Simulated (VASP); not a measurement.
All values below come from PBE GGA, VASP's PBE PAW potentials (set 64) (plane waves; VASP).

The input files of a VASP run:

POSCAR:
```
B31CN31
1
    7.2488848260     0.0000000000     0.0000000000
    0.0000000000     7.2488848260     0.0000000000
    0.0000000000     0.0000000000     7.2488848260
B N C
31 31 1
Direct
  0.5010189476   0.9982987070   0.9977128107
  0.7504266220   0.2503327160   0.9977059537
  0.7504010490   0.9983190982   0.2496829771
  0.0017742910   0.9988585418   0.9983183011
  0.2501067837   0.2505678947   0.9993279529
  0.5014128105   0.4992453889   0.0003891783
  0.7500918261   0.7505838929   0.9992710631
  0.2500655148   0.9998475962   0.2499565664
  0.5042437388   0.2444768867   0.2440638702
  0.7563049885   0.4967661507   0.2435740895
  0.5013739755   0.0009690245   0.4986579752
  0.7560735171   0.2441993443   0.4960614727
  0.7501352100   0.9997956748   0.7500868197
  0.0023994925   0.4996477494   0.9976531162
  0.2491612893   0.7515469957   0.0002155677
  0.0023553262   0.2503408351   0.2496773312
  0.2497359272   0.4973830538   0.2523137471
  0.5032064945   0.7510605178   0.2523294710
  0.0023600278   0.9982456747   0.4990390507
  0.2496721984   0.2529107013   0.4968224386
  0.7477201033   0.7510051052   0.4967782579
  0.2491538561   0.0008116078   0.7509364767
  0.5032347138   0.2529045952   0.7504655491
  0.7477338553   0.4973877555   0.7503331217
  0.0007575137   0.7505673471   0.2499755925
  0.9996338440   0.4991844495   0.4986135971
  0.2468795585   0.7537956127   0.5023035915
  0.0007419711   0.2505537833   0.7499719060
  0.2468849009   0.5028844379   0.7531838795
  0.4977465787   0.7538010013   0.7531925640
  0.9998317754   0.7515351025   0.7509120231
  0.6273329740   0.1240961577   0.1234881498
  0.8766491972   0.3734307340   0.1234106285
  0.8766034826   0.1240722454   0.3727837311
  0.1265101618   0.1248882387   0.1242884582
  0.3789491615   0.3754716949   0.1288179020
  0.6251807134   0.6219143759   0.1287142458
  0.8757874393   0.8741395183   0.1242719447
  0.3788602661   0.1293629027   0.3749210125
  0.8712259937   0.6217571255   0.3748395678
  0.6251461696   0.1292933462   0.6213453531
  0.8711894240   0.3754137079   0.6211221407
  0.8758117082   0.1248693680   0.8735864391
  0.1262992403   0.6247058782   0.1263598886
  0.3759627255   0.8744057119   0.1263500690
  0.1251319855   0.3753930809   0.3748089019
  0.3765886693   0.6240822611   0.3826344388
  0.6252570479   0.8755656155   0.3747991611
  0.1262698167   0.1269350542   0.6241045773
  0.3765797965   0.3832426647   0.6234958973
  0.6173817368   0.6240830812   0.6234622658
  0.8737133714   0.8743659998   0.6240852674
  0.3759586311   0.1269548521   0.8738064982
  0.6252727890   0.3754141504   0.8749338708
  0.8737216735   0.6246941943   0.8737411857
  0.1261138413   0.8744684937   0.3749218809
  0.1233145001   0.6260727013   0.6254806324
  0.3745699322   0.8773274264   0.6254942962
  0.1261466427   0.3755199141   0.8738877063
  0.3745712857   0.6260762969   0.8767175731
  0.6251579493   0.8744691094   0.8739370944
  0.1253190356   0.8753426626   0.8747428485
  0.4886329370   0.5119621933   0.5114080612
```

### KPOINTS
```
Automatic
0
gamma
1 1 1
```

**INCAR**
```
LWAVE=T
PREC=Normal
MAGMOM=63*0.0476
NELMIN=4
LCHARG=F
ISYM=0
ENCUT=400   ! plane-wave cut-off (eV)
ALGO=Fast   ! Davidson, then RMM-DIIS
LREAL=Auto
EDIFF=1E-6
SYSTEM=B31CN31
NUPDOWN=3
NELECT=253.0
LORBIT=11   ! lm-projected
NELM=100   ! most electronic steps
ISMEAR=0
SIGMA=0.05   ! width (eV)
ISPIN=2
GGA=PE   ! PBE
LASPH=T   ! aspherical one-centre terms
LHYPERFINE=T
```

POTCAR, in this order: B N C (PBE.64 set). Program: vasp_gam. Read from the step before: WAVECAR.

The cell is charged, with a uniform compensating background.  The supercell is sampled at Γ alone, which is coarse: total energies, pressure and levels can be off, energies of defects by several tenths of an eV.

**Question.** What does the run give for the energy per atom (σ→0)?

**Answer.** 
```json
{
 "energy per atom (σ→0)": "-8.365 eV/atom"
}
```

File OSZICAR:
```
       N       E                     dE             d eps       ncg     rms          rms(c)
DAV:   1    -0.527018517450E+03   -0.52702E+03   -0.36409E-06   584   0.427E-03    0.107E-03
RMM:   2    -0.527018517454E+03   -0.39490E-08   -0.27389E-07   411   0.150E-03    0.634E-04
RMM:   3    -0.527018517448E+03    0.60372E-08   -0.17081E-08   256   0.568E-04    0.359E-04
RMM:   4    -0.527018517452E+03   -0.37398E-08   -0.28262E-08   251   0.552E-04
   1 F= -.52701852E+03 E0= -.52701852E+03  d E =-.258152E-13  mag=     3.0000
```

The cell is a supercell with a defect, built from BN (zinc blende): C_B-vac_N, charge -1. NUPDOWN holds it at three unpaired electrons. The lowest empty spin-down level (10.72 eV) lies below the highest filled spin-up level (11.35 eV), so this quartet may well not be the ground state; a run with one unpaired electron would have to be compared.
